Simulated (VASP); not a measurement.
Calculation: r2SCAN meta-GGA, VASP's PBE PAW potentials (set 64) (plane waves; VASP).

Gaps are without spin-orbit coupling.

* **volume per atom**: 10.57 Å³/atom
* **band gap (over mesh and band path)**: 3.98 eV
* **smallest direct gap (over mesh and band path)**: 4.05 eV

### Question
Which relaxed crystal gives these values?
A) Sc4C3, I-43d (220)
B) InGa3N4, P3m1 (156)
C) NiO, Fm-3m (225)
D) LiNbO3, R3c (161)

### Answer
D, LiNbO3, R3c (161)
